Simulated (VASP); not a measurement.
Computed with PBE GGA, VASP's PBE PAW potentials (set 64) (plane waves; VASP 6.6.1).

A VASP calculation is set up with these files.

**INCAR**
```
# general
SYSTEM   =  CsSnI3
PREC     =  Accurate
ENCUT    =  300   # plane-wave cut-off (eV)
LREAL    =  F   # projection in real space or not
LASPH    =  T   # aspherical one-centre terms

# electronic loop
EDIFF    =  1E-6   # SCF stop (eV)
NELM     =  100   # most electronic steps
ALGO     =  Normal
LMAXMIX  =  4   # l cut-off of mixed one-centre charges

# smearing
ISMEAR   =  -1
SIGMA    =  0.05   # width (eV)

# functional
GGA      =  PE   # PBE

# ions
ISIF     =  2   # forces and stress, cell fixed

# output
LWAVE    =  F
LCHARG   =  F
```

**KPOINTS**
```
K-points
0
G
 3 3 3
```

File POSCAR:
```
CsSnI3
1.0
  6.3363140000   0.0000000000   0.0000000000
  0.0000000000   6.3363140000   0.0000000000
  0.0000000000   0.0000000000   6.3363140000
Cs Sn I
1 1 3
Direct
  0.0000000000   0.0000000000   0.0000000000
  0.5000000000   0.5000000000   0.5000000000
  0.5000000000   0.0000000000   0.5000000000
  0.0000000000   0.5000000000   0.5000000000
  0.5000000000   0.5000000000   0.0000000000
```

POTCAR, in this order: Cs_sv Sn_d I (PBE.64 set). Program: vasp_std.

The run wrote:

### OUTCAR
```
 ion  position               nearest neighbor table
   1  0.000  0.000  0.000-
   2  0.500  0.500  0.500-   3 3.17   4 3.17   5 3.17   5 3.17   3 3.17   4 3.17
   3  0.500  0.000  0.500-   2 3.17   2 3.17
   4  0.000  0.500  0.500-   2 3.17   2 3.17
   5  0.500  0.500  0.000-   2 3.17   2 3.17
  LATTYP: Found a simple cubic cell.
 ALAT       =     6.3363140000
 Subroutine PRICEL returns:
 Original cell was already a primitive cell.
 Subroutine GETGRP returns: Found 48 space group operations
The static configuration has the point symmetry O_h .
The dynamic configuration has the point symmetry O_h .
 Subroutine INISYM returns: Found 48 space group operations
 Subroutine IBZKPT returns following result:
 Found      4 irreducible k-points:

 Following reciprocal coordinates:
            Coordinates               Weight
  0.000000  0.000000  0.000000      1.000000
  0.333333  0.000000  0.000000      6.000000
  0.333333  0.333333  0.000000     12.000000
  0.333333  0.333333  0.333333      8.000000
   k-points           NKPTS =      4   k-points in BZ     NKDIM =      4   number of bands    NBANDS=     26
   number of dos      NEDOS =    301   number of ions     NIONS =      5
   total plane-waves  NPLWV =  46656
   dimension x,y,z NGX =    36 NGY =   36 NGZ =   36
   dimension x,y,z NGXF=    72 NGYF=   72 NGZF=   72
   ions per type =               1   1   3
   PREC   = accura    normal or accurate (medium, high low for compatibility)
   ISTART =      0    job   : 0-new  1-cont  2-samecut
   ICHARG =      2    charge: 1-file 2-atom 10-const
   ISPIN  =      1    spin polarized calculation?
   LNONCOLLINEAR =      F non collinear calculations
   LSORBIT =      F    spin-orbit coupling
   INIWAV =      1    electr: 0-lowe 1-rand  2-diag
   ENCUT  =  300.0 eV  22.05 Ry    4.70 a.u.   8.95  8.95  8.95*2*pi/ulx,y,z
   NELM   =    100;   NELMIN=  2; NELMDL= -5     # of ELM steps
   EDIFF  = 0.1E-05   stopping-criterion for ELM
   LREAL  =      F    real-space projection
   NLSPLINE    = F    spline interpolate recip. space projectors
   LMAXMIX     =    4 max onsite mixed and CHGCAR
   VOSKOWN=      0    Vosko Wilk Nusair interpolation
   EDIFFG = 0.1E-04   stopping-criterion for IOM
   NSW    =      0    number of steps for IOM
   NBLOCK =      1;   KBLOCK =      1    inner block; outer block
   IBRION =     -1    ionic relax: 0-MD 1-quasi-New 2-CG
   NFREE  =      0    steps in history (QN), initial steepest desc. (CG)
   ISIF   =      2    stress and relaxation
   ISYM   =      2    0-nonsym 1-usesym 2-fastsym
   TEIN   =    0.0    initial temperature
   TEBEG  =    0.0;   TEEND  =   0.0 temperature during run
   SMASS  =  -3.00    Nose mass-parameter (am)
   PSTRESS=    0.0 pullay stress
   NELECT =      44.0000    total number of electrons
   EFERMI =   0.00;   METHOD = LEGACY
   ISMEAR =    -1;   SIGMA  =   0.05  broadening in eV -4-tet -1-fermi 0-gaus
   IALGO  =     38    algorithm
   LDIAG  =      T    sub-space diagonalisation (order eigenvalues)
   IMIX   =      4    mixing-type and parameters
     AMIX     =   0.40;   BMIX     =  1.00
     AMIX_MAG =   1.60;   BMIX_MAG =  1.00
     AMIN     =   0.10
   GGA     = PE    functional components
   VOSKOWN =     0    Vosko Wilk Nusair interpolation
   LHFCALC =     F    Hartree Fock is set to
   LHFONE  =     F    Hartree Fock one center treatment
   AEXX    =    0.0000 exact exchange contribution
   IVDW    =     0    specifies the selected vdW correction
   LEPSILON=     F    determine dielectric tensor
   LRPA    =     F    only Hartree local field effects (RPA)
  energy-cutoff  :      300.00
  volume of cell :      254.40
      direct lattice vectors                 reciprocal lattice vectors
     6.336314000  0.000000000  0.000000000     0.157820462  0.000000000  0.000000000
...
```

OSZICAR:
```
       N       E                     dE             d eps       ncg     rms          rms(c)
DAV:   1     0.277647420387E+03    0.27765E+03   -0.14048E+04   208   0.102E+03
DAV:   2     0.131090056715E+02   -0.26454E+03   -0.26125E+03   270   0.246E+02
DAV:   3    -0.136662553724E+02   -0.26775E+02   -0.26660E+02   236   0.963E+01
DAV:   4    -0.144753783088E+02   -0.80912E+00   -0.80813E+00   294   0.198E+01
DAV:   5    -0.144925997109E+02   -0.17221E-01   -0.17218E-01   256   0.236E+00    0.390E+00
DAV:   6    -0.142131079217E+02    0.27949E+00   -0.53289E-01   232   0.371E+00    0.259E+00
DAV:   7    -0.141880667300E+02    0.25041E-01   -0.31351E-01   254   0.232E+00    0.104E+00
DAV:   8    -0.141925582909E+02   -0.44916E-02   -0.43807E-02   224   0.151E+00    0.247E-01
DAV:   9    -0.141925743171E+02   -0.16026E-04   -0.58934E-03   240   0.539E-01    0.934E-02
DAV:  10    -0.141926513151E+02   -0.76998E-04   -0.73015E-04   248   0.159E-01    0.471E-02
DAV:  11    -0.141927345032E+02   -0.83188E-04   -0.38805E-04   244   0.109E-01    0.343E-02
DAV:  12    -0.141927350976E+02   -0.59441E-06   -0.24095E-05   264   0.300E-02    0.229E-02
DAV:  13    -0.141927340817E+02    0.10159E-05   -0.13022E-06   176   0.809E-03    0.998E-03
DAV:  14    -0.141927333055E+02    0.77620E-06   -0.34942E-06   206   0.118E-02
   1 F= -.14192733E+02 E0= -.14192733E+02  d E =-.566352E-10
```

OUTCAR:
```
------------------------ aborting loop because EDIFF is reached ----------------------------------------
  FORCE on cell =-STRESS in cart. coord.  units (eV):
  Direction    XX          YY          ZZ          XY          YZ          ZX
  --------------------------------------------------------------------------------------
  Total       -1.1430729     -1.1430729     -1.1430729      0.0000000      0.0000000     -0.0000000
  in kB       -7.1990376     -7.1990376     -7.1990376      0.0000000      0.0000000     -0.0000000
  external PRESSURE =      -7.1990376 kB  Pullay stress =       0.0000000 kB
  volume of cell :      254.40
      direct lattice vectors                 reciprocal lattice vectors
     6.336314000  0.000000000  0.000000000     0.157820462  0.000000000  0.000000000
     0.000000000  6.336314000  0.000000000     0.000000000  0.157820462  0.000000000
     0.000000000  0.000000000  6.336314000     0.000000000  0.000000000  0.157820462
 POSITION                                       TOTAL-FORCE (eV/Angst)
 -----------------------------------------------------------------------------------
      0.00000      0.00000      0.00000         0.000000      0.000000      0.000000
      3.16816      3.16816      3.16816         0.000000      0.000000      0.000000
      3.16816      0.00000      3.16816         0.000000      0.000000      0.000000
      0.00000      3.16816      3.16816         0.000000      0.000000      0.000000
      3.16816      3.16816      0.00000         0.000000      0.000000      0.000000
 -----------------------------------------------------------------------------------
    total drift:                                0.000000      0.000000      0.000000
  FREE ENERGIE OF THE ION-ELECTRON SYSTEM (eV)
  ---------------------------------------------------
  free  energy   TOTEN  =       -14.1927333055 eV

  energy  without entropy=      -14.1927333054  energy(sigma->0) =      -14.19273331
```
(Selected blocks of OUTCAR.)

File OUTCAR:
```
 val. band max:        0.7967310265   @ k =   0.3333   0.3333   0.3333

 cond. band min:       3.8394857803   @ k =   0.3333   0.3333   0.3333


 Fermi energy:         1.9688105742

 k-point     1 :       0.0000    0.0000    0.0000
  band No.  band energies     occupation
      1     -19.9332      2.00000
      2     -19.6840      2.00000
      3     -19.6840      2.00000
      4     -19.6706      2.00000
      5     -19.6706      2.00000
      6     -19.6706      2.00000
      7     -10.6423      2.00000
      8     -10.0480      2.00000
      9     -10.0480      2.00000
     10      -6.7154      2.00000
     11      -6.7154      2.00000
     12      -6.7154      2.00000
     13      -3.8670      2.00000
     14      -2.0293      2.00000
     15      -2.0293      2.00000
     16      -2.0293      2.00000
     17       0.1743      2.00000
     18       0.1743      2.00000
     19       0.1743      2.00000
     20       0.3018      2.00000
     21       0.3018      2.00000
     22       0.3018      2.00000
     23       4.5908      0.00000
     24       5.6296      0.00000
     25       5.6296      0.00000
     26       5.9798      0.00000

 k-point     2 :       0.3333    0.0000    0.0000
  band No.  band energies     occupation
      1     -19.9330      2.00000
      2     -19.6840      2.00000
      3     -19.6834      2.00000
      4     -19.6707      2.00000
      5     -19.6707      2.00000
      6     -19.6706      2.00000
      7     -10.5333      2.00000
      8     -10.1694      2.00000
      9     -10.0462      2.00000
     10      -6.7120      2.00000
     11      -6.7120      2.00000
     12      -6.7061      2.00000
     13      -4.4822      2.00000
     14      -1.9507      2.00000
     15      -1.9507      2.00000
     16      -0.7597      2.00000
     17       0.0197      2.00000
     18       0.0197      2.00000
     19       0.0706      2.00000
     20       0.2204      2.00000
     21       0.2204      2.00000
     22       0.4073      2.00000
...
```

At this cut-off the stress carries a Pulay error, which pulls relaxed volumes low. Unless said otherwise, spin-orbit coupling is left out, though it shifts the bands of the heavy elements here.

The structure is a typed CsSnI3 crystal (Pm-3m). The cell was not relaxed at this level. The Γ-centred 3×3×3 mesh misses the point R (0.5, 0.5, 0.5), where the band edges of this cubic perovskite lie, so the band edges printed above are only those of the mesh and give a gap that is far too wide.
